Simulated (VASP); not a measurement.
# LaS (P4/mmm) in VASP: relaxation of cell and atoms with PBEsol

Aim: the relaxation of cell and atoms of LaS with PBEsol.

All numbers are computed with VASP 6.6.1; they aren't measurements. Logs are shortened: lines on timing, memory, paths and dates and some standing lists are left out, and cuts for length are marked.

### 1 The cell of the first run

The structure is tetragonal, space group P4/mmm (No. 123). Conventional cell: a = 3.340 Å, b = 3.340 Å, c = 4.509 Å, α = 90.00°, β = 90.00°, γ = 90.00°. La (site symmetry 4/mmm) has 8 S at 3.27 Å and 4 La at 3.34 Å within 4.3 Å. S (site symmetry 4/mmm) has 8 La at 3.27 Å and 4 S at 3.34 Å within 4.3 Å.

### 2 Relaxation of cell and atoms, PBEsol

INCAR reads:

```
SYSTEM = LaS
PREC = Accurate
ENCUT = 500
EDIFF = 1E-7
ISMEAR = 1
SIGMA = 0.05
LREAL = .FALSE.
LASPH = .TRUE.
NELM = 200
ALGO = Normal
ISIF = 3
LWAVE = .FALSE.
LCHARG = .FALSE.
GGA = PS
IBRION = 2
NSW = 60
EDIFFG = -0.01
GGA_COMPAT = .FALSE.
NELMIN = 4
LMAXMIX = 6
```

KPOINTS reads:

```
regular mesh
0
G
  7 7 6
  0 0 0
```

POSCAR reads:

```
LaS
1.0
    3.3400000000      0.0000000000      0.0000000000
    0.0000000000      3.3400000000      0.0000000000
    0.0000000000      0.0000000000      4.5090000000
La S
1 1
Direct
    0.0000000000      0.0000000000      0.0000000000
    0.5000000000      0.5000000000      0.5000000000
```

Potentials or basis: VASP PAW PBE potentials, release 64 (La, S).

Run with:

```console
> cat potpaw_PBE.64/La/POTCAR potpaw_PBE.64/S/POTCAR > POTCAR
> mpirun -np 1 vasp_std > vasp.out
```

OUTCAR:

```text
SYSTEM = LaS
   PREC = Accurate
   ENCUT = 500
   EDIFF = 1E-7
   ISMEAR = 1
   LREAL = .FALSE.
   LASPH = .TRUE.
   NELM = 200
   ISIF = 3
   GGA = PS
   IBRION = 2
   NSW = 60
   EDIFFG = -0.01
   NELMIN = 4

 ion  position               nearest neighbor table
   1  0.000  0.000  0.000-
   2  0.500  0.500  0.500-

  LATTYP: Found a simple tetragonal cell.
 ALAT       =     3.3400000000
 C/A-ratio  =     1.3500000000

  Lattice vectors:

 A1 = (   3.3400000000,   0.0000000000,   0.0000000000)
 A2 = (   0.0000000000,   3.3400000000,   0.0000000000)
 A3 = (   0.0000000000,   0.0000000000,   4.5090000000)

Analysis of symmetry for initial positions (statically):
=====================================================================
 Subroutine PRICEL returns:
 Original cell was already a primitive cell.

 Routine SETGRP: Setting up the symmetry group for a
 simple tetragonal supercell.

 Subroutine GETGRP returns: Found 16 space group operations
 (whereof 16 operations were pure point group operations)
 out of a pool of 16 trial point group operations.

The static configuration has the point symmetry D_4h.

Analysis of symmetry for dynamics (positions and initial velocities):
=====================================================================
 Subroutine PRICEL returns:
 Original cell was already a primitive cell.

 Routine SETGRP: Setting up the symmetry group for a
 simple tetragonal supercell.

 Subroutine GETGRP returns: Found 16 space group operations
 (whereof 16 operations were pure point group operations)
 out of a pool of 16 trial point group operations.

The dynamic configuration has the point symmetry D_4h.

 Subroutine INISYM returns: Found 16 space group operations
 (whereof 16 operations are pure point group operations),
 and found     1 'primitive' translations

----------------------------------------------------------------------------------------

                                     Primitive cell

  volume of cell :      50.3006

  direct lattice vectors                    reciprocal lattice vectors
     3.340000000  0.000000000  0.000000000     0.299401198  0.000000000  0.000000000
     0.000000000  3.340000000  0.000000000     0.000000000  0.299401198  0.000000000
     0.000000000  0.000000000  4.509000000     0.000000000  0.000000000  0.221778665

  length of vectors
     3.340000000  3.340000000  4.509000000     0.299401198  0.299401198  0.221778665

  position of ions in fractional coordinates (direct lattice)
     0.000000000  0.000000000  0.000000000
     0.500000000  0.500000000  0.500000000

  ion indices of the primitive-cell ions
   primitive index   ion index
                 1           1
                 2           2

----------------------------------------------------------------------------------------

 KPOINTS: regular mesh

Automatic generation of k-mesh.
 Grid dimensions read from file:
 generate k-points for:    7    7    6

 Generating k-lattice:

  Cartesian coordinates                     Fractional coordinates (reciprocal lattice)
     0.042771600  0.000000000  0.000000000     0.142857143  0.000000000  0.000000000
     0.000000000  0.042771600  0.000000000     0.000000000  0.142857143  0.000000000
     0.000000000  0.000000000  0.036963111     0.000000000  0.000000000  0.166666667

  Length of vectors
     0.042771600  0.042771600  0.036963111

  Shift w.r.t. Gamma in fractional coordinates (k-lattice)
     0.000000000  0.000000000  0.000000000

 Subroutine IBZKPT returns following result:
 ===========================================

 Found     40 irreducible k-points:

 Following reciprocal coordinates:
            Coordinates               Weight
  0.000000  0.000000  0.000000      1.000000
  0.142857  0.000000  0.000000      4.000000
  0.285714  0.000000  0.000000      4.000000
  0.428571  0.000000  0.000000      4.000000
  0.142857  0.142857  0.000000      4.000000
  0.285714  0.142857  0.000000      8.000000
[... 16 lines left out ...]
  0.285714  0.000000  0.333333      8.000000
  0.428571  0.000000  0.333333      8.000000
 [... further k-points ...]
   k-points           NKPTS =     40   k-points in BZ     NKDIM =     40   number of bands    NBANDS=     12
   number of dos      NEDOS =    301   number of ions     NIONS =      2
   total plane-waves  NPLWV =  20736
   dimension x,y,z NGX =    24 NGY =   24 NGZ =   36
   dimension x,y,z NGXF=    48 NGYF=   48 NGZF=   72
   ions per type =               1   1
   NGX,Y,Z   is equivalent  to a cutoff of  11.95, 11.95, 13.27 a.u.
   NGXF,Y,Z  is equivalent  to a cutoff of  23.89, 23.89, 26.55 a.u.
 SYSTEM =  LaS
   PREC   = accura    normal or accurate (medium, high low for compatibility)
   ISTART =      0    job   : 0-new  1-cont  2-samecut
   ICHARG =      2    charge: 1-file 2-atom 10-const
   ISPIN  =      1    spin polarized calculation?
   LNONCOLLINEAR =      F non collinear calculations
   LSORBIT =      F    spin-orbit coupling
   LASPH  =      T    aspherical Exc in radial PAW
   ENCUT  =  500.0 eV  36.75 Ry    6.06 a.u.   6.09  6.09  8.22*2*pi/ulx,y,z
   NELM   =    200;   NELMIN=  4; NELMDL= -5     # of ELM steps
   EDIFF  = 0.1E-06   stopping-criterion for ELM
   LREAL  =      F    real-space projection
   EDIFFG = -.1E-01   stopping-criterion for IOM
   NSW    =     60    number of steps for IOM
   IBRION =      2    ionic relax: 0-MD 1-quasi-New 2-CG
   NFREE  =      1    steps in history (QN), initial steepest desc. (CG)
   ISIF   =      3    stress and relaxation
   ISYM   =      2    0-nonsym 1-usesym 2-fastsym
   POTIM  = 0.5000    time-step for ionic-motion
   TEBEG  =    0.0;   TEEND  =   0.0 temperature during run
   PSTRESS=    0.0 pullay stress
   NELECT =      17.0000    total number of electrons
   NUPDOWN=      -1.0000    fix difference up-down
   EMIN   =  10.00;   EMAX   =-10.00  energy-range for DOS
   EFERMI =   0.00;   METHOD = LEGACY
   ISMEAR =     1;   SIGMA  =   0.05  broadening in eV -4-tet -1-fermi 0-gaus
   EFERMI_NEDOS =   21; number of points for ismear=-14 and -15
   IALGO  =     38    algorithm
   IMIX   =      4    mixing-type and parameters
     AMIX     =   0.40;   BMIX     =  1.00
     AMIX_MAG =   1.60;   BMIX_MAG =  1.00
  volume/ion in A,a.u.               =      25.15       169.72
  Fermi-wavevector in a.u.,A,eV,Ry     =   1.140338  2.154925 17.692603  1.300370
  Thomas-Fermi vector in A             =   2.277040
   LORBIT       =      0    0 simple, 1 ext, 2 COOP (PROOUT), +10 PAW based schemes
   GGA     = PS    functional components
   LHFCALC =     F    Hartree Fock is set to
   AEXX    =    0.0000 exact exchange contribution
   IVDW    =     0    specifies the selected vdW correction
   LEPSILON=     F    determine dielectric tensor
   LRPA    =     F    only Hartree local field effects (RPA)
 conjugate gradient relaxation of ions
 non-spin polarized calculation
 Methfessel and Paxton  Order N= 1 SIGMA  =   0.05
  energy-cutoff  :      500.00
  volume of cell :       50.30
 maximum number of plane-waves:      1294
   NGX = 13   NGY = 13   NGZ = 17

--------------------------------------- Ionic step        1  -------------------------------------------

 number of electron      17.0000002 magnetization

 Free energy of the ion-electron system (eV)
  ---------------------------------------------------
  ext. energy  EPLUGINS =         0.00000000
  ---------------------------------------------------
  free energy    TOTEN  =       -12.44107644 eV

  energy without entropy =      -12.44023591  energy(sigma->0) =      -12.44079626

 E-fermi :   8.2055     XC(G=0): -10.3095

 val. band max:        8.1990938527   @ k =   0.4286   0.2857   0.0000
 cond. band min:       8.2149911246   @ k =   0.4286   0.2857   0.1667
 fundamental gap:      0.0158972719
 Fermi energy:         8.2055031353

 k-point     1 :       0.0000    0.0000    0.0000
  band No.  band energies     occupation
      1     -25.0097      2.00000
      2      -8.6621      2.00000
      3      -7.7720      2.00000
      4      -7.7720      2.00000
      5      -4.8099      2.00000
      6       5.3505      2.00000
      7       6.6769      2.00000
      8       6.9880      2.00000
      9       7.4004      2.00000
     10       7.4004      2.00000
     11       9.6739      0.00000
     12       9.9565      0.00000
[... 331 lines left out ...]
 k-point    24 :       0.4286    0.0000    0.3333
  band No.  band energies     occupation
      1     -24.7851      2.00000
      2      -9.5789      2.00000
      3      -8.5293      2.00000
      4      -7.5744      2.00000
      5      -4.0339      2.00000
      6       4.0721      2.00000
      7       5.0031      2.00000
      8       7.5963      2.00000
      9       7.8950      2.00000
     10       9.4932      0.00000
     11       9.7069      0.00000
     12       9.8436      0.00000

 [... further k-points ...]

------------------------ aborting loop because EDIFF is reached ----------------------------------------

  FORCE on cell =-STRESS in cart. coord.  units (eV):
  Direction    XX          YY          ZZ          XY          YZ          ZX
  --------------------------------------------------------------------------------------
  -------------------------------------------------------------------------------------
  Total        1.0984125      1.0984125     -8.8122508      0.0000000     -0.0000000      0.0000000
  in kB       34.9866924     34.9866924   -280.6882682      0.0000000     -0.0000000      0.0000000
  external PRESSURE =     -70.2382945 kB  Pullay stress =       0.0000000 kB
[... 273 lines left out ...]
  energy  without entropy=      -13.6356677858  energy(sigma->0) =      -13.63570240

--------------------------------------- Ionic step        9  -------------------------------------------

 number of electron      16.9999999 magnetization

 Free energy of the ion-electron system (eV)
  ---------------------------------------------------
  ext. energy  EPLUGINS =         0.00000000
  ---------------------------------------------------
  free energy    TOTEN  =       -13.63572548 eV

  energy without entropy =      -13.63568497  energy(sigma->0) =      -13.63571197

 E-fermi :  10.3704     XC(G=0): -10.9980

 val. band max:       10.3484930515   @ k =   0.2857   0.1429   0.1667
 cond. band min:      10.3883476829   @ k =   0.2857   0.0000   0.5000
 fundamental gap:      0.0398546314
 Fermi energy:        10.3704136310

 k-point     1 :       0.0000    0.0000    0.0000
  band No.  band energies     occupation
      1     -22.6742      2.00000
      2      -5.8949      2.00000
      3      -5.8359      2.00000
      4      -5.8359      2.00000
      5      -3.6916      2.00000
      6       7.9008      2.00000
      7       7.9846      2.00000
      8       7.9846      2.00000
      9       8.5266      2.00000
     10       8.5512      2.00000
     11      12.2154      0.00000
     12      12.2339      0.00000
[... 331 lines left out ...]
 k-point    24 :       0.4286    0.0000    0.3333
  band No.  band energies     occupation
      1     -22.4227      2.00000
      2      -7.2289      2.00000
      3      -6.7611      2.00000
      4      -5.5494      2.00000
      5      -2.7331      2.00000
      6       5.6968      2.00000
      7       6.4545      2.00000
      8       7.6649      2.00000
      9      10.2533      2.00454
     10      11.9097      0.00000
     11      12.1071      0.00000
     12      12.1717      0.00000

 [... further k-points ...]

------------------------ aborting loop because EDIFF is reached ----------------------------------------

  FORCE on cell =-STRESS in cart. coord.  units (eV):
  Direction    XX          YY          ZZ          XY          YZ          ZX
  --------------------------------------------------------------------------------------
  -------------------------------------------------------------------------------------
  Total       -0.0058431     -0.0058431     -0.0035808      0.0000000     -0.0000000      0.0000000
  in kB       -0.2155383     -0.2155383     -0.1320867      0.0000000     -0.0000000      0.0000000
  external PRESSURE =      -0.1877211 kB  Pullay stress =       0.0000000 kB
[... 17 lines left out ...]
  FREE ENERGIE OF THE ION-ELECTRON SYSTEM (eV)
  ---------------------------------------------------
  free  energy   TOTEN  =       -13.6357254751 eV

  energy  without entropy=      -13.6356849719  energy(sigma->0) =      -13.63571197

 reached required accuracy - stopping structural energy minimisation
```

It took 2.2 min on 1 thread of Intel Xeon (Emerald Rapids), shared host; peak memory 0.19 GiB.

What came out:

| Property | Result |
| --- | --- |
| Free energy | -13.6357 eV |
| Relaxed volume | 21.72 Å³/atom |
| Relaxed cell | a = 3.503 Å, b = 3.503 Å, c = 3.539 Å, α = 90.00°, β = 90.00°, γ = 90.00° |
| Space group after relaxing (to 0.1 Å) | Pm-3m (No. 221) |
| Energy gained by relaxing | 597.3 meV/atom |
| Ionic steps | 9 |
| Pressure after relaxing | 0.0 GPa |
| Band gap on the k mesh | zero (an odd number of electrons rules out a gap without spin polarisation) |

Step by step:
```
step  energy change (eV)  largest force (eV/Å)  pressure (GPa)  volume (Å³)
   1              0.0000                0.0000           -7.02        50.30
   2             -1.1653                0.0000            3.86        41.74
   3             -1.1653                0.0000            4.05        41.66
   4             -1.1843                0.0000           -2.07        44.55
   5             -1.1946                0.0000            0.01        43.42
   6             -1.1946                0.0000            0.09        43.38
   7             -1.1946                0.0000            0.04        43.40
   8             -1.1946                0.0000            0.06        43.40
   9             -1.1946                0.0000           -0.02        43.43
```

Final structure:
```
La S
1.0
     3.50336    0.00000    0.00000
     0.00000    3.50336    0.00000
     0.00000    0.00000    3.53882
La S
1 1
Direct
  0.00000 0.00000 0.00000
  0.50000 0.50000 0.50000
```

Caveat: a cell axis changed by over 15 % at a fixed basis, so the end point is rough; the PAW data sets were made with another functional, which shifts forces and pressure a little; spin-orbit coupling is left out, which moves the levels of the heavy elements; an odd number of electrons without spin polarisation forces a metal; a magnetic or distorted state may lie lower.

The gap in the log of VASP goes by the Fermi energy; the results here count the filled bands.